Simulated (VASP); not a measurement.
# Lu2Se3 (P6/mmm) in VASP: notebook

Lu2Se3 is run at these levels: PBE; tasks: relaxation of cell and atoms, single point.

Program: VASP 6.6.1. These are calculated values, not measurements. Logs are shortened: lines on timing, memory, paths and dates and some standing lists are left out, and cuts for length are marked.

## (1) The cell of the first run

The structure is hexagonal, space group P6/mmm (No. 191). The conventional cell has a = 7.367 Å, b = 7.367 Å, c = 3.663 Å, α = 90.00°, β = 90.00°, γ = 120.00°. Lu (site symmetry -6m2) has 6 Se at 2.81 Å and 2 Lu at 3.66 Å within 3.7 Å. Within 3.7 Å of Se (site symmetry mmm) lie 4 Lu at 2.81 Å and 6 Se at 3.66 to 3.68 Å.

The cell was generated, and may not be a known phase.

## (2) Relaxation of cell and atoms, PBE

File INCAR:

```
SYSTEM = Lu2Se3
PREC = Accurate ; ENCUT = 600
EDIFF = 1E-7 ; ISMEAR = 0
SIGMA = 0.1 ; LREAL = .FALSE.
LASPH = .TRUE. ; NELM = 100
ALGO = Normal ; ISIF = 3
LWAVE = .FALSE. ; LCHARG = .FALSE.
GGA = PE ; IBRION = 2
NSW = 100 ; EDIFFG = -0.01
```

File KPOINTS:

```
regular mesh
0
G
  6 6 10
  0 0 0
```

File POSCAR:

```
Lu2Se3
1.0
    7.3672207787      0.0000000000      0.0000000000
   -3.6836103893      6.3802003496      0.0000000000
    0.0000000000      0.0000000000      3.6630501242
Lu Se
2 3
Direct
    0.3333333333      0.6666666667      0.0000000000
    0.6666666667      0.3333333333      0.0000000000
    0.5000000000      0.0000000000      0.5000000000
    0.0000000000      0.5000000000      0.5000000000
    0.5000000000      0.5000000000      0.5000000000
```

Potentials or basis: VASP PAW PBE potentials, release 64 (Lu, Se).

Command:

```bash
> cat potpaw_PBE.64/Lu/POTCAR potpaw_PBE.64/Se/POTCAR > POTCAR
> mpirun -np 1 vasp_std > vasp.out
```

OUTCAR:

```text
SYSTEM = Lu2Se3
   PREC = Accurate
   ENCUT = 600
   EDIFF = 1E-7
   ISMEAR = 0
   LREAL = .FALSE.
   LASPH = .TRUE.
   NELM = 100
   ISIF = 3
   GGA = PE
   IBRION = 2
   NSW = 100
   EDIFFG = -0.01

 ion  position               nearest neighbor table
   1  0.333  0.667  0.000-   3 2.81   3 2.81   4 2.81   4 2.81   5 2.81   5 2.81
   2  0.667  0.333  0.000-   3 2.81   3 2.81   4 2.81   4 2.81   5 2.81   5 2.81
   3  0.500  0.000  0.500-   1 2.81   2 2.81   1 2.81   2 2.81
   4  0.000  0.500  0.500-   1 2.81   2 2.81   1 2.81   2 2.81
   5  0.500  0.500  0.500-   1 2.81   2 2.81   1 2.81   2 2.81

  LATTYP: Found a hexagonal cell.
 ALAT       =     7.3672207787
 C/A-ratio  =     0.4972092237

  Lattice vectors:

 A1 = (   7.3672207787,   0.0000000000,   0.0000000000)
 A2 = (  -3.6836103893,   6.3802003496,   0.0000000000)
 A3 = (   0.0000000000,   0.0000000000,   3.6630501242)

Analysis of symmetry for initial positions (statically):
=====================================================================
 Subroutine PRICEL returns:
 Original cell was already a primitive cell.

 Routine SETGRP: Setting up the symmetry group for a
 hexagonal supercell.

 Subroutine GETGRP returns: Found 24 space group operations
 (whereof 24 operations were pure point group operations)
 out of a pool of 24 trial point group operations.

The static configuration has the point symmetry D_6h.

Analysis of symmetry for dynamics (positions and initial velocities):
=====================================================================
 Subroutine PRICEL returns:
 Original cell was already a primitive cell.

 Routine SETGRP: Setting up the symmetry group for a
 hexagonal supercell.

 Subroutine GETGRP returns: Found 24 space group operations
 (whereof 24 operations were pure point group operations)
 out of a pool of 24 trial point group operations.

The dynamic configuration has the point symmetry D_6h.

 Subroutine INISYM returns: Found 24 space group operations
 (whereof 24 operations are pure point group operations),
 and found     1 'primitive' translations

----------------------------------------------------------------------------------------

                                     Primitive cell

  volume of cell :     172.1793

  direct lattice vectors                    reciprocal lattice vectors
     7.367220779  0.000000000  0.000000000     0.135736396  0.078367445  0.000000000
    -3.683610389  6.380200350  0.000000000     0.000000000  0.156734890  0.000000000
     0.000000000  0.000000000  3.663050124     0.000000000  0.000000000  0.272996537

  length of vectors
     7.367220779  7.367220779  3.663050124     0.156734890  0.156734890  0.272996537

  position of ions in fractional coordinates (direct lattice)
     0.333333333  0.666666667  0.000000000
     0.666666667  0.333333333  0.000000000
     0.500000000  0.000000000  0.500000000
     1.000000000  0.500000000  0.500000000
     0.500000000  0.500000000  0.500000000

  ion indices of the primitive-cell ions
   primitive index   ion index
                 1           1
                 2           2
                 3           3
                 4           4
                 5           5

----------------------------------------------------------------------------------------

 KPOINTS: regular mesh

Automatic generation of k-mesh.
 Grid dimensions read from file:
 generate k-points for:    6    6   10

 Generating k-lattice:

  Cartesian coordinates                     Fractional coordinates (reciprocal lattice)
     0.022622733  0.013061241  0.000000000     0.166666667 -0.000000000  0.000000000
     0.000000000  0.026122482  0.000000000     0.000000000  0.166666667  0.000000000
     0.000000000  0.000000000  0.027299654     0.000000000  0.000000000  0.100000000

  Length of vectors
     0.026122482  0.026122482  0.027299654

  Shift w.r.t. Gamma in fractional coordinates (k-lattice)
     0.000000000  0.000000000  0.000000000

 Subroutine IBZKPT returns following result:
 ===========================================

 Found     42 irreducible k-points:

 Following reciprocal coordinates:
            Coordinates               Weight
  0.000000  0.000000  0.000000      1.000000
  0.166667  0.000000  0.000000      6.000000
  0.333333  0.000000  0.000000      6.000000
  0.500000  0.000000  0.000000      3.000000
  0.166667  0.166667  0.000000      6.000000
  0.333333  0.166667  0.000000     12.000000
[... 16 lines left out ...]
  0.166667  0.000000  0.300000     12.000000
  0.333333  0.000000  0.300000     12.000000
 [... further k-points ...]
   k-points           NKPTS =     42   k-points in BZ     NKDIM =     42   number of bands    NBANDS=     40
   number of dos      NEDOS =    301   number of ions     NIONS =      5
   total plane-waves  NPLWV = 108000
   dimension x,y,z NGX =    60 NGY =   60 NGZ =   30
   dimension x,y,z NGXF=   120 NGYF=  120 NGZF=   60
   ions per type =               2   3
   NGX,Y,Z   is equivalent  to a cutoff of  13.54, 13.54, 13.62 a.u.
   NGXF,Y,Z  is equivalent  to a cutoff of  27.08, 27.08, 27.23 a.u.
 SYSTEM =  Lu2Se3
   PREC   = accura    normal or accurate (medium, high low for compatibility)
   ISTART =      0    job   : 0-new  1-cont  2-samecut
   ICHARG =      2    charge: 1-file 2-atom 10-const
   ISPIN  =      1    spin polarized calculation?
   LNONCOLLINEAR =      F non collinear calculations
   LSORBIT =      F    spin-orbit coupling
   LASPH  =      T    aspherical Exc in radial PAW
   ENCUT  =  600.0 eV  44.10 Ry    6.64 a.u.  14.71 14.71  7.32*2*pi/ulx,y,z
   NELM   =    100;   NELMIN=  2; NELMDL= -5     # of ELM steps
   EDIFF  = 0.1E-06   stopping-criterion for ELM
   LREAL  =      F    real-space projection
   EDIFFG = -.1E-01   stopping-criterion for IOM
   NSW    =    100    number of steps for IOM
   IBRION =      2    ionic relax: 0-MD 1-quasi-New 2-CG
   NFREE  =      1    steps in history (QN), initial steepest desc. (CG)
   ISIF   =      3    stress and relaxation
   ISYM   =      2    0-nonsym 1-usesym 2-fastsym
   POTIM  = 0.5000    time-step for ionic-motion
   TEBEG  =    0.0;   TEEND  =   0.0 temperature during run
   PSTRESS=    0.0 pullay stress
   NELECT =      68.0000    total number of electrons
   NUPDOWN=      -1.0000    fix difference up-down
   EMIN   =  10.00;   EMAX   =-10.00  energy-range for DOS
   EFERMI =   0.00;   METHOD = LEGACY
   ISMEAR =     0;   SIGMA  =   0.10  broadening in eV -4-tet -1-fermi 0-gaus
   EFERMI_NEDOS =   21; number of points for ismear=-14 and -15
   IALGO  =     38    algorithm
   IMIX   =      4    mixing-type and parameters
     AMIX     =   0.40;   BMIX     =  1.00
     AMIX_MAG =   1.60;   BMIX_MAG =  1.00
  volume/ion in A,a.u.               =      34.44       232.38
  Fermi-wavevector in a.u.,A,eV,Ry     =   1.201114  2.269776 19.628779  1.442675
  Thomas-Fermi vector in A             =   2.336932
   LORBIT       =      0    0 simple, 1 ext, 2 COOP (PROOUT), +10 PAW based schemes
   GGA     = PE    functional components
   LHFCALC =     F    Hartree Fock is set to
   AEXX    =    0.0000 exact exchange contribution
   IVDW    =     0    specifies the selected vdW correction
   LEPSILON=     F    determine dielectric tensor
   LRPA    =     F    only Hartree local field effects (RPA)
 conjugate gradient relaxation of ions
 non-spin polarized calculation
 Gauss-broadening in eV      SIGMA  =   0.10
  energy-cutoff  :      600.00
  volume of cell :      172.18
 maximum number of plane-waves:      5817
 NGX is ok and might be reduce to    60
   NGX = 29   NGY = 29   NGZ = 15

--------------------------------------- Ionic step        1  -------------------------------------------

 number of electron      67.9999992 magnetization

 Free energy of the ion-electron system (eV)
  ---------------------------------------------------
  ext. energy  EPLUGINS =         0.00000000
  ---------------------------------------------------
  free energy    TOTEN  =       -27.58398754 eV

  energy without entropy =      -27.58345268  energy(sigma->0) =      -27.58372011

------------------------ aborting loop because EDIFF is reached ----------------------------------------

  FORCE on cell =-STRESS in cart. coord.  units (eV):
  Direction    XX          YY          ZZ          XY          YZ          ZX
  --------------------------------------------------------------------------------------
  -------------------------------------------------------------------------------------
  Total        0.1647189      0.1647189      0.2326749      0.0000000     -0.0000000      0.0000000
  in kB        1.5327563      1.5327563      2.1651061      0.0000000     -0.0000000      0.0000000
  external PRESSURE =       1.7435396 kB  Pullay stress =       0.0000000 kB

 VOLUME and BASIS-vectors are now :
 -----------------------------------------------------------------------------
  energy-cutoff  :      600.00
  volume of cell :      172.18
      direct lattice vectors                 reciprocal lattice vectors
     7.367220779  0.000000000  0.000000000     0.135736396  0.078367445  0.000000000
    -3.683610389  6.380200350  0.000000000     0.000000000  0.156734890  0.000000000
     0.000000000  0.000000000  3.663050124     0.000000000  0.000000000  0.272996537
[... 40 lines left out ...]
 POSITION                                       TOTAL-FORCE (eV/Angst)
 -----------------------------------------------------------------------------------
     -0.00000      4.26023      3.67127         0.000000      0.000000     -0.000000
      3.68946      2.13011      0.00000        -0.000000     -0.000000      0.000000
      3.68946      0.00000      1.83564         0.000000     -0.000000     -0.000000
      5.53420      3.19517      1.83564         0.000000     -0.000000     -0.000000
      1.84473      3.19517      1.83564         0.000000     -0.000000     -0.000000
 -----------------------------------------------------------------------------------
    total drift:                                0.000000      0.000000     -0.000000

  FREE ENERGIE OF THE ION-ELECTRON SYSTEM (eV)
  ---------------------------------------------------
  free  energy   TOTEN  =       -27.5841778169 eV

  energy  without entropy=      -27.5836418129  energy(sigma->0) =      -27.58390981

--------------------------------------- Ionic step        3  -------------------------------------------

 number of electron      67.9999987 magnetization

 Free energy of the ion-electron system (eV)
  ---------------------------------------------------
  ext. energy  EPLUGINS =         0.00000000
  ---------------------------------------------------
  free energy    TOTEN  =       -27.58430839 eV

  energy without entropy =      -27.58377242  energy(sigma->0) =      -27.58404041

 E-fermi :   0.9367     XC(G=0):  -7.9823

 val. band max:        0.9224599714   @ k =   0.0000   0.0000   0.5000
 cond. band min:       1.2022388918   @ k =   0.1667   0.0000   0.0000
 fundamental gap:      0.2797789204
 Fermi energy:         0.9366925721

 k-point     1 :       0.0000    0.0000    0.0000
  band No.  band energies     occupation
      1     -55.6761      2.00000
      2     -55.6753      2.00000
      3     -26.3980      2.00000
      4     -26.3980      2.00000
      5     -26.3629      2.00000
      6     -26.3629      2.00000
[... 1021 lines left out ...]
     39       4.2835      0.00000
     40       4.3082      0.00000

 [... further k-points ...]
[... 5 lines left out ...]
  --------------------------------------------------------------------------------------
  -------------------------------------------------------------------------------------
  Total        0.0238567      0.0238567     -0.0302065      0.0000000     -0.0000000      0.0000000
  in kB        0.2212541      0.2212541     -0.2801436      0.0000000     -0.0000000      0.0000000
  external PRESSURE =       0.0541215 kB  Pullay stress =       0.0000000 kB

 VOLUME and BASIS-vectors are now :
 -----------------------------------------------------------------------------
  energy-cutoff  :      600.00
  volume of cell :      172.75
      direct lattice vectors                 reciprocal lattice vectors
     7.374429701  0.000000000  0.000000000     0.135603706  0.078290836  0.000000000
    -3.687214850  6.386443459  0.000000000    -0.000000000  0.156581673  0.000000000
     0.000000000 -0.000000000  3.668113213     0.000000000 -0.000000000  0.272619721

 POSITION                                       TOTAL-FORCE (eV/Angst)
 -----------------------------------------------------------------------------------
     -0.00000      4.25763      0.00000        -0.000000      0.000000      0.000000
      3.68721      2.12881      0.00000         0.000000     -0.000000     -0.000000
      0.00000      6.38644      1.83406         0.000000     -0.000000      0.000000
     -1.84361      3.19322      1.83406         0.000000     -0.000000      0.000000
      1.84361      3.19322      1.83406         0.000000     -0.000000      0.000000
 -----------------------------------------------------------------------------------
    total drift:                                0.000000      0.000000     -0.000000

  FREE ENERGIE OF THE ION-ELECTRON SYSTEM (eV)
  ---------------------------------------------------
  free  energy   TOTEN  =       -27.5843083915 eV

  energy  without entropy=      -27.5837724200  energy(sigma->0) =      -27.58404041

 reached required accuracy - stopping structural energy minimisation
```

Run time: 11 min. Hardware: 1 thread of Intel Xeon 6975P-C (Granite Rapids), shared host; peak memory 0.55 GiB.

Results:

- Free energy: -27.5843 eV
- Relaxed volume: 34.55 Å³/atom
- Relaxed cell: a = 7.374 Å, b = 7.374 Å, c = 3.668 Å, α = 90.00°, β = 90.00°, γ = 120.00°
- Space group after relaxing (to 0.1 Å): P6/mmm (No. 191)
- Energy gained by relaxing: 0.1 meV/atom
- Ionic steps: 3
- Pressure after relaxing: 0.0 GPa
- Band gap on the k mesh: zero (bands 34 and 35 overlap by 0.05 eV)

The path:
```csv
step,energy change (eV),largest force (eV/Å),pressure (GPa),volume (Å³)
1,0.0000,0.0000,0.17,172.18
2,-0.0002,0.0000,-0.12,173.11
3,-0.0003,0.0000,0.01,172.75
```

Final structure:
```yaml
crystal:
  lattice:
    - [7.37443, 0.00000, 0.00000]
    - [-3.68721, 6.38644, 0.00000]
    - [0.00000, 0.00000, 3.66811]
  atoms:
    - { symbol: Lu, position: [0.33333, 0.66667, 0.00000] }
    - { symbol: Lu, position: [0.66667, 0.33333, 0.00000] }
    - { symbol: Se, position: [0.50000, 0.00000, 0.50000] }
    - { symbol: Se, position: [0.00000, 0.50000, 0.50000] }
    - { symbol: Se, position: [0.50000, 0.50000, 0.50000] }
```

Levels at points of the mesh, in eV from the Fermi level:
| k point | band 30 | band 31 | band 32 | band 33 | band 34 | band 35 | band 36 | band 37 | band 38 | band 39 |
| --- | --- | --- | --- | --- | --- | --- | --- | --- | --- | --- |
| (0.00, 0.00, 0.00) | -1.76 | -1.44 | -1.44 | -0.91 | -0.53 | -0.07 | 2.31 | 2.31 | 2.58 | 2.81 |
| (0.50, 0.00, 0.00) | -1.98 | -1.77 | -1.54 | -1.26 | -1.21 | 1.03 | 1.77 | 2.67 | 3.00 | 3.62 |
| (0.00, 0.00, 0.50) | -3.56 | -3.56 | -0.84 | -0.84 | -0.01 | 1.98 | 1.98 | 2.05 | 3.25 | 3.25 |
| (0.50, 0.00, 0.50) | -3.26 | -3.18 | -1.61 | -1.42 | -0.37 | 1.80 | 2.63 | 2.92 | 3.14 | 3.42 |

Caveat: semilocal functionals underestimate gaps, and a narrow one can read as zero; spin-orbit coupling is left out, which moves the levels of the heavy elements.

(Part 1 of 2 ends here.)

The gap in the log of VASP goes by the Fermi energy; the results here count the filled bands.